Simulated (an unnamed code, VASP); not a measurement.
# Cross-check of TiClO (TiClO monolayer) between VASP and the unnamed code, part 2 of 3

One calculation is typed for both programs; each brings its own data sets. How far apart do they land? The cell is taken from a series of runs on this material, whose earlier steps may have relaxed, scaled, displaced or heated it; both programs get it as it stands.

VASP 6.6.1 and the unnamed code.

So far: Starting point; the unnamed code: single point, PBEsol, DFT+U, pair 1.

### Step 3. VASP: single point, PBEsol, DFT+U, pair 1

Level of this step: PBEsol, DFT+U (Ti d 2.1 eV), spin-polarised from a ferromagnetic start; plane waves and PAW (Ti_sv, Cl, O) (VASP).

The same cell, functional, mesh and smearing now go to VASP, with its own data sets.

Lines of VASP's logs that name or quote its potential files are left out.

File INCAR:

```
SYSTEM = TiClO
PREC = Accurate
ENCUT = 520
EDIFF = 1E-06
NELM = 200
ISMEAR = -1
SIGMA = 0.048
LREAL = .FALSE.
ALGO = Normal
GGA = PS
NBANDS = 35
ISPIN = 2
MAGMOM = 0.68 0.68 -0 -0 -0.02 -0.02
LDAU = .TRUE.
LDAUTYPE = 2
LDAUL = 2 -1 -1
LDAUU = 2.1 0 0
LDAUJ = 0 0 0
LDAUPRINT = 1
LASPH = .TRUE.
LMAXMIX = 4
LORBIT = 11
LWAVE = .FALSE.
LCHARG = .FALSE.
ISIF = 2
GGA_COMPAT = .FALSE.
KPAR = 2
```

File POSCAR:

```
TiClO
1.0
    3.4814000000      0.0000000000      0.0000000000
    0.0000000000      3.7900000000      0.0000000000
    0.0000000000      0.0000000000     20.1392000000
Ti Cl O
2 2 2
Direct
    0.0000000000      0.5000000000      0.5486440000
    0.5000000000      0.0000000000      0.4513560000
    0.5000000000      0.5000000000      0.6275920000
    0.0000000000      0.0000000000      0.3724080000
    0.5000000000      0.5000000000      0.4740830000
    0.0000000000      0.0000000000      0.5259170000
```

File KPOINTS:

```
Automatic mesh
0
Gamma
7 7 1
0 0 0
```

PAW data sets: Ti_sv, Cl and O (PBE family, release 64).

On the command line:

```console
$ mpirun -np 2 vasp_std
```

Numbers of over 12 decimals in the logs are rounded to 6 here.

The program printed:

```text
[banner, memory and clock lines left out]
running    2 mpi-ranks, on    1 nodes
 distrk:  each k-point on    1 cores,    2 groups
 distr:  one band on    1 cores,    1 groups

 POSCAR found type information on POSCAR TiClO
 POSCAR found :  3 types and       6 ions
|                                                                             |
|               ----> ADVICE to this user running VASP <----                  |
|                                                                             |
|     You enforced a specific xc type in the INCAR file but a different       |
|     [... a line on the potential file left out ...]
|     I HOPE YOU KNOW WHAT YOU ARE DOING!                                     |
|                                                                             |

 LDA part: xc-table for (Slater+PW92), standard interpolation
 POSCAR, INCAR and KPOINTS ok, starting setup
 FFT: planning ... GRIDC
 FFT: planning ... GRID_SOFT
 FFT: planning ... GRID
 WAVECAR not read
 entering main loop
       N       E                     dE             d eps       ncg     rms          rms(c)
DAV:   1     0.572582382204E+03    0.57258E+03   -0.23521E+04  2512   0.125E+03
DAV:   2     0.329663955598E+02   -0.53962E+03   -0.52138E+03  2892   0.363E+02
DAV:   3    -0.443359203951E+02   -0.77302E+02   -0.76619E+02  3248   0.139E+02
DAV:   4    -0.506341629714E+02   -0.62982E+01   -0.62740E+01  3840   0.360E+01
DAV:   5    -0.510994379657E+02   -0.46527E+00   -0.46516E+00  3096   0.656E+00    0.228E+01
DAV:   6    -0.418173399199E+02    0.92821E+01   -0.45332E+01  3217   0.557E+01    0.955E+00
DAV:   7    -0.420617499174E+02   -0.24441E+00   -0.62755E+00  2921   0.172E+01    0.675E+00
DAV:   8    -0.422422570595E+02   -0.18051E+00   -0.15094E+00  2687   0.593E+00    0.346E+00
DAV:   9    -0.422602920893E+02   -0.18035E-01   -0.17468E-01  2834   0.360E+00    0.186E+00
DAV:  10    -0.422569470163E+02    0.33451E-02   -0.47307E-02  3013   0.173E+00    0.757E-01
DAV:  11    -0.422763983460E+02   -0.19451E-01   -0.13127E-02  3144   0.819E-01    0.358E-01
DAV:  12    -0.423176448283E+02   -0.41246E-01   -0.73320E-03  2990   0.498E-01    0.252E-01
DAV:  13    -0.423424813170E+02   -0.24836E-01   -0.34342E-03  2913   0.239E-01    0.187E-01
DAV:  14    -0.423862174900E+02   -0.43736E-01   -0.69256E-03  2971   0.240E-01    0.123E-01
[...]
DAV:  21    -0.424322499524E+02   -0.50581E-04   -0.31834E-06  2279   0.595E-03    0.261E-03
DAV:  22    -0.424322980831E+02   -0.48131E-04   -0.35697E-06  2328   0.613E-03    0.125E-03
DAV:  23    -0.424323165194E+02   -0.18436E-04   -0.85448E-07  2065   0.297E-03    0.113E-03
DAV:  24    -0.424323316223E+02   -0.15103E-04   -0.76127E-07  2036   0.221E-03    0.606E-04
DAV:  25    -0.424323396773E+02   -0.80550E-05   -0.34668E-07  1939   0.145E-03    0.291E-04
DAV:  26    -0.424323421050E+02   -0.24277E-05   -0.83070E-08  1762   0.855E-04    0.154E-04
DAV:  27    -0.424323448483E+02   -0.27432E-05   -0.13812E-07  1766   0.806E-04    0.829E-05
DAV:  28    -0.424323457615E+02   -0.91325E-06   -0.64512E-08  1724   0.583E-04
   1 F= -.42432346E+02 E0= -.42432305E+02  d E =-.811968E-04  mag=     2.0000
```

Parts of OUTCAR (step 3):

```text
ion  position               nearest neighbor table
   1  0.000  0.500  0.549-   6 1.95   6 1.95   5 2.30   5 2.30   3 2.36   3 2.36
   2  0.500  0.000  0.451-   5 1.95   5 1.95   6 2.30   6 2.30   4 2.36   4 2.36
   3  0.500  0.500  0.628-   1 2.36   1 2.36
   4  0.000  0.000  0.372-   2 2.36   2 2.36
   5  0.500  0.500  0.474-   2 1.95   2 1.95   1 2.30   1 2.30
   6  0.000  0.000  0.526-   1 1.95   1 1.95   2 2.30   2 2.30

  LATTYP: Found a simple orthorhombic cell.
 ALAT       =     3.4814000000
 B/A-ratio  =     1.0886425001
 C/A-ratio  =     5.7847992187

 Subroutine GETGRP returns: Found  8 space group operations
 (whereof  4 operations were pure point group operations)

The static configuration has the point symmetry C_2v.
 The point group associated with its full space group is D_2h.

 Found     16 irreducible k-points:

   k-points           NKPTS =     16   k-points in BZ     NKDIM =     16   number of bands    NBANDS=     35

   dimension x,y,z NGX =    28 NGY =   28 NGZ =  150
   dimension x,y,z NGXF=    56 NGYF=   56 NGZF=  300

   ENCUT  =  520.0 eV  38.22 Ry    6.18 a.u.   6.47  7.05 37.45*2*pi/ulx,y,z

   NELECT =      50.0000    total number of electrons

 k-points in reciprocal lattice and weights: Automatic mesh
   0.00000000  0.00000000  0.00000000       0.020
   0.14285714  0.00000000  0.00000000       0.041
   0.28571429  0.00000000  0.00000000       0.041
   0.42857143  0.00000000  0.00000000       0.041
   0.00000000  0.14285714  0.00000000       0.041
   0.14285714  0.14285714  0.00000000       0.082
   0.28571429  0.14285714  0.00000000       0.082
   0.42857143  0.14285714  0.00000000       0.082
   0.00000000  0.28571429  0.00000000       0.041
[...]
0.28571429  0.42857143  0.00000000       0.082
   0.42857143  0.42857143  0.00000000       0.082

atom =   1  type =  1  l = 2

 onsite density matrix

spin component  1

  0.0720  0.0000  0.0000  0.0000  0.0000
  0.0000  0.0928  0.0000  0.0000  0.0000
  0.0000  0.0000  0.7164  0.0000 -0.2510
  0.0000  0.0000  0.0000  0.1427  0.0000
  0.0000  0.0000 -0.2510  0.0000  0.3384

spin component  2

  0.0623  0.0000  0.0000  0.0000  0.0000
  0.0000  0.0773  0.0000  0.0000  0.0000
  0.0000  0.0000  0.0575  0.0000  0.0621
  0.0000  0.0000  0.0000  0.1264  0.0000
  0.0000  0.0000  0.0621  0.0000  0.1555

 occupancies and eigenvectors

  o =  0.0274  v =  0.0000  0.0000  0.0000  0.0000  0.0000  0.0000  0.0000  0.8998 -0.0000 -0.4364      0.0000  0.0000  0.0000  0.0000  0.0000  0.0000  0.0000  0.0000  0.0000  0.0000
  o =  0.0623  v =  0.0000  0.0000  0.0000  0.0000  0.0000  1.0000  0.0000  0.0000  0.0000  0.0000      0.0000  0.0000  0.0000  0.0000  0.0000  0.0000  0.0000  0.0000  0.0000  0.0000
  o =  0.0720  v =  1.0000  0.0000  0.0000  0.0000  0.0000  0.0000  0.0000  0.0000  0.0000  0.0000      0.0000  0.0000  0.0000  0.0000  0.0000  0.0000  0.0000  0.0000  0.0000  0.0000
  o =  0.0773  v =  0.0000  0.0000  0.0000  0.0000  0.0000  0.0000  1.0000  0.0000  0.0000  0.0000      0.0000  0.0000  0.0000  0.0000  0.0000  0.0000  0.0000  0.0000  0.0000  0.0000
  o =  0.0928  v =  0.0000  1.0000  0.0000  0.0000  0.0000  0.0000  0.0000  0.0000  0.0000  0.0000      0.0000  0.0000  0.0000  0.0000  0.0000  0.0000  0.0000  0.0000  0.0000  0.0000
  o =  0.1264  v =  0.0000  0.0000  0.0000  0.0000  0.0000  0.0000  0.0000  0.0000  1.0000  0.0000      0.0000  0.0000  0.0000  0.0000  0.0000  0.0000  0.0000  0.0000  0.0000  0.0000
  o =  0.1427  v =  0.0000  0.0000  0.0000  1.0000  0.0000  0.0000  0.0000  0.0000  0.0000  0.0000      0.0000  0.0000  0.0000  0.0000  0.0000  0.0000  0.0000  0.0000  0.0000  0.0000
  o =  0.1857  v =  0.0000  0.0000  0.0000  0.0000  0.0000  0.0000  0.0000  0.4364 -0.0000  0.8998      0.0000  0.0000  0.0000  0.0000  0.0000  0.0000  0.0000  0.0000  0.0000  0.0000
  o =  0.2132  v =  0.0000  0.0000 -0.4464  0.0000 -0.8949  0.0000  0.0000  0.0000  0.0000  0.0000      0.0000  0.0000  0.0000  0.0000  0.0000  0.0000  0.0000  0.0000  0.0000  0.0000
  o =  0.8416  v =  0.0000  0.0000 -0.8949  0.0000  0.4464  0.0000  0.0000  0.0000  0.0000  0.0000      0.0000  0.0000  0.0000  0.0000  0.0000  0.0000  0.0000  0.0000  0.0000  0.0000

atom =   2  type =  1  l = 2

 onsite density matrix

spin component  1

spin component  2

 occupancies and eigenvectors

[...]
o =  0.0623  v =  0.0000  0.0000  0.0000  0.0000  0.0000  1.0000  0.0000  0.0000  0.0000  0.0000      0.0000  0.0000  0.0000  0.0000  0.0000  0.0000  0.0000  0.0000  0.0000  0.0000
  o =  0.0720  v =  1.0000  0.0000  0.0000  0.0000  0.0000  0.0000  0.0000  0.0000  0.0000  0.0000      0.0000  0.0000  0.0000  0.0000  0.0000  0.0000  0.0000  0.0000  0.0000  0.0000
  o =  0.0773  v =  0.0000  0.0000  0.0000  0.0000  0.0000  0.0000  1.0000  0.0000  0.0000  0.0000      0.0000  0.0000  0.0000  0.0000  0.0000  0.0000  0.0000  0.0000  0.0000  0.0000
  o =  0.0928  v =  0.0000  1.0000  0.0000  0.0000  0.0000  0.0000  0.0000  0.0000  0.0000  0.0000      0.0000  0.0000  0.0000  0.0000  0.0000  0.0000  0.0000  0.0000  0.0000  0.0000
  o =  0.1264  v =  0.0000  0.0000  0.0000  0.0000  0.0000  0.0000  0.0000  0.0000 -1.0000  0.0000      0.0000  0.0000  0.0000  0.0000  0.0000  0.0000  0.0000  0.0000  0.0000  0.0000
  o =  0.1427  v =  0.0000  0.0000  0.0000  1.0000  0.0000  0.0000  0.0000  0.0000  0.0000  0.0000      0.0000  0.0000  0.0000  0.0000  0.0000  0.0000  0.0000  0.0000  0.0000  0.0000
  o =  0.1857  v =  0.0000  0.0000  0.0000  0.0000  0.0000  0.0000  0.0000 -0.4364  0.0000 -0.8998      0.0000  0.0000  0.0000  0.0000  0.0000  0.0000  0.0000  0.0000  0.0000  0.0000
  o =  0.2132  v =  0.0000  0.0000 -0.4464  0.0000 -0.8949  0.0000  0.0000  0.0000  0.0000  0.0000      0.0000  0.0000  0.0000  0.0000  0.0000  0.0000  0.0000  0.0000  0.0000  0.0000
  o =  0.8416  v =  0.0000  0.0000 -0.8949  0.0000  0.4464  0.0000  0.0000  0.0000  0.0000  0.0000      0.0000  0.0000  0.0000  0.0000  0.0000  0.0000  0.0000  0.0000  0.0000  0.0000

 average (electrostatic) potential at core
       1 -82.9920       2 -82.9920       3 -97.7263       4 -97.7263       5 -77.3769
       6 -77.3769

 E-fermi :  -1.0056

 spin component 1
 k-point     1 :       0.0000    0.0000    0.0000
  band No.  band energies     occupation
    ...
     22      -4.8302      1.00000
     23      -4.8094      1.00000
     24      -4.3327      1.00000
     25      -2.0901      1.00000
     26      -1.8894      1.00000
     27      -0.7244      0.00285
     28       0.1456      0.00000
     29       0.8976      0.00000
     30       1.0646      0.00000
     31       1.4591      0.00000
    ...

 k-point     2 :       0.1429    0.0000    0.0000
  band No.  band energies     occupation
    ...
     22      -4.7674      1.00000
     23      -4.7644      1.00000
     24      -4.6788      1.00000
     25      -1.8718      1.00000
     26      -1.6892      1.00000
     27      -0.6704      0.00093
     28       0.0688      0.00000
     29       0.8090      0.00000
     30       1.0018      0.00000
     31       1.4783      0.00000
    ...

 k-point     3 :       0.2857    0.0000    0.0000
  band No.  band energies     occupation
    ...
     22      -4.8056      1.00000
     23      -4.6800      1.00000
     24      -4.6685      1.00000
     25      -1.5671      0.99999
     26      -1.4721      0.99994
     27      -0.5112      0.00003
     28      -0.0844      0.00000
     29       0.5952      0.00000
     30       0.8115      0.00000
     31       1.3320      0.00000
    ...

 k-point     4 :       0.4286    0.0000    0.0000
  band No.  band energies     occupation
    ...
     22      -4.8995      1.00000
     23      -4.5895      1.00000
     24      -4.5855      1.00000
     25      -1.4351      0.99987
     26      -1.4134      0.99980
     27      -0.3091      0.00000
     28      -0.1952      0.00000
     29       0.4355      0.00000
     30       0.5512      0.00000
     31       1.4668      0.00000
    ...

 k-point     5 :       0.0000    0.1429    0.0000
  band No.  band energies     occupation
    ...
     22      -4.9053      1.00000
     23      -4.5639      1.00000
     24      -4.5368      1.00000
     25      -2.0510      1.00000
     26      -1.9171      1.00000
     27      -0.3713      0.00000
     28       0.2408      0.00000
     29       0.5370      0.00000
     30       0.5869      0.00000
     31       1.7929      0.00000
    ...

 k-point     6 :       0.1429    0.1429    0.0000
  band No.  band energies     occupation
    ...
     22      -5.1054      1.00000
     23      -4.5922      1.00000
     24      -4.5348      1.00000
     25      -1.8369      1.00000
     26      -1.7165      1.00000
     27      -0.3602      0.00000
     28       0.1074      0.00000
     29       0.4548      0.00000
     30       0.6193      0.00000
     31       1.5848      0.00000
    ...

  Total        0.5325245      0.2485535      0.8150188      0.0000000      0.0000000      0.0000000
  in kB        3.2108117      1.4986321      4.9140871      0.0000000      0.0000000      0.0000000
  external PRESSURE =       3.2078436 kB  Pullay stress =       0.0000000 kB

  energy-cutoff  :      520.00
  volume of cell :      265.73
      direct lattice vectors                 reciprocal lattice vectors
     3.481400000  0.000000000  0.000000000     0.287240765  0.000000000  0.000000000
     0.000000000  3.790000000  0.000000000     0.000000000  0.263852243  0.000000000
     0.000000000  0.000000000 20.139200000     0.000000000  0.000000000  0.049654405

 POSITION                                       TOTAL-FORCE (eV/Angst)
 -----------------------------------------------------------------------------------
      0.00000      1.89500     11.04925         0.000000      0.000000     -0.964197
      1.74070      0.00000      9.08995         0.000000      0.000000      0.964197
      1.74070      1.89500     12.63920         0.000000      0.000000      0.669453
      0.00000      0.00000      7.50000         0.000000      0.000000     -0.669453
      1.74070      1.89500      9.54765         0.000000      0.000000      0.625029
      0.00000      0.00000     10.59155         0.000000      0.000000     -0.625029
 -----------------------------------------------------------------------------------
    total drift:                                0.000000      0.000000      0.000000

  FREE ENERGIE OF THE ION-ELECTRON SYSTEM (eV)
  ---------------------------------------------------
  free  energy   TOTEN  =       -42.4323457615 eV

  energy  without entropy=      -42.4322645648  energy(sigma->0) =      -42.43230516

 total charge
# of ion       s       p       d       tot
------------------------------------------
    1        2.175   6.182   1.818  10.175
    2        2.175   6.182   1.818  10.175
    3        1.589   3.549   0.000   5.138
    4        1.589   3.549   0.000   5.138
    5        1.558   3.488   0.000   5.046
    6        1.558   3.488   0.000   5.046
--------------------------------------------------
tot         10.646  26.438   3.635  40.719

 magnetization (x)
# of ion       s       p       d       tot
------------------------------------------
    1        0.009   0.007   0.879   0.894
    2        0.009   0.007   0.879   0.894
    3       -0.001  -0.008   0.000  -0.008
    4       -0.001  -0.008   0.000  -0.008
    5       -0.001  -0.020   0.000  -0.021
    6       -0.001  -0.020   0.000  -0.021
--------------------------------------------------
tot          0.014  -0.042   1.758   1.731

[... 6 further parts left out ...]
```

### Step 4. Differences

Known differences besides the potentials themselves: VASP starts from the moments at which the unnamed code ended; U acts on the PAW sphere in VASP and on atomic orbitals in the unnamed code, so only states and trends compare; the cutoff is 420 eV in the unnamed code and 520 eV in VASP; the unnamed code makes its cores anew for this functional, VASP keeps those of its PBE data sets; site moments are counted in spheres of each program's own size. Total energies have different zeros and are not compared.

Compared:

```tsv
quantity	unnamed code	VASP	difference
total moment (μB)	2.00	2.00	0.00
moment on Ti1 (μB)	0.68	0.89	-0.22
moment on Ti2 (μB)	0.68	0.89	-0.22
```

Where the cell holds vacuum, a pressure given here is an average over it and none of the material.

### Step 5. The unnamed code: single point, PBEsol, DFT+U, pair 2

With cell and atoms fixed, the geometry can't cause a difference; cores, projectors, grids and the points listed under the comparison can.

The cell is taken from a series of runs on this material, whose earlier steps may have relaxed, scaled, displaced or heated it; both programs get it as it stands.

File input.yaml:

```yaml
crystal:
  lattice:
    - [3.5828, 0.0, 0.0]
    - [0.0, 3.79, 0.0]
    - [0.0, 0.0, 20.1392]
  atoms:
    - { symbol: Ti, position: [0.0, 0.5, 0.548644], spin: 1.0 }
    - { symbol: Ti, position: [0.5, 0.0, 0.451356], spin: 1.0 }
    - { symbol: Cl, position: [0.5, 0.5, 0.627592] }
    - { symbol: O, position: [0.5, 0.5, 0.474083] }
    - { symbol: O, position: [0.0, 0.0, 0.525917] }
    - { symbol: Cl, position: [0.0, 0.0, 0.372408] }
magnetization:
  spin_polarized: true
kpoints:
  mp_grid: { grid: [7, 7, 1] }
hamiltonian:
  xc: pbesol
  hubbard:
    sites: [{ species: Ti, l: d, u_eff: 2.1 }]
    projectors: ortho-atomic
scf:
  occupations: { method: fermi_dirac, width: 0.048 }
output:
  eigenvalues: true
```

On the command line:

```console
$ dft run input.yaml --threads 4 --pin off --max-ram 8192MiB --backend cpu --events-out ev --progress --plain --runs-dir out
```

The program printed:

```text
[...]
Crystal: 6 atoms, lattice volume = 273.466 Å³
Basis set: ecut = 420 eV, 5321 PW (Γ)
Bands: 32, of which v1, the nominal top of the filled ones, is band 25 counted from 1 (24 counted from 0)
Symmetry: 8 space group operations
[...]
k-points: 16 of 49
[...]
Starting moments: Σ|m| = 2 μB on 2 of 6 sites
[...]
k-point 1 ↑: bands = [... 21 lower, -3.8975, -3.7277, -3.5675, -1.5273, -1.4767, 0.3554, 0.9117, 1.2208, ... 3 higher]
  k-point 2 ↑: bands = [... 21 lower, -4.1077, -3.9257, -3.4486, -1.5707, -1.5513, 1.0060, 1.0434, 1.1093, ... 3 higher]
  k-point 15 ↓: bands = [... 21 lower, -4.3030, -4.0720, -3.9780, 1.3621, 1.3710, 1.9973, 2.0144, 2.4970, ... 3 higher]
Occupation matrices written to <dir>
[key lines of the parts left out:]
SCF converged after 21 iterations
Magnetization: 2.0000 μB (26.0000 up, 24.0000 down)
Free energy (F): -8196.878867 eV
Fermi energy:    -0.488576 eV
```

Elapsed: 31 s, on 4 threads of Arm Neoverse V1, shared host; peak memory 1.3 GiB.

(Continued in part 3 of 3.)

[Lines on the potential files, build, host, timing and source positions are cut from VASP's logs without a mark.]

[Logs are printed without paths, hosts, clocks, repeated set-up lines and the standing remarks that a program may print on its own settings, such as how far it seeks lower states.]

[Hosts, paths, dates, database ids (printed as entryN), source tags and the programs' standing remarks are cut or masked in the printed files.]

[VASP runs that did not converge can be left out without a line of their own.]
